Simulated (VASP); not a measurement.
```xyz
2
Lattice="0.0000 3.2322 3.2322 3.2322 0.0000 3.2322 3.2322 3.2322 0.0000" Properties=species:S:1:pos:R:3 pbc="T T T"
Mg     0.0000     0.0000     0.0000
Te     1.6161     1.6161     1.6161
```

Method: optB86b-vdW, VASP's PBE PAW potentials (set 64) (plane waves; VASP 6.6.1). Settings: 520 eV cut-off, Gaussian smearing of 0.050 eV, potentials Mg Te.

Unless said otherwise, spin-orbit coupling is left out, though it shifts the bands of the heavy elements here.

Q: What does the run give for the band gap (along the path) with the smallest direct gap where there is one?

A: 
| Quantity | Result |
|---|---|
| band gap (along the path) | 2.41 eV |
| smallest direct gap (along the path) | 2.41 eV |

The absolute energy has meaning only against runs of the same code, potentials and settings.

The compound is MgTe in the zinc blende structure, whereas wurtzite is the usual form. It was relaxed first.
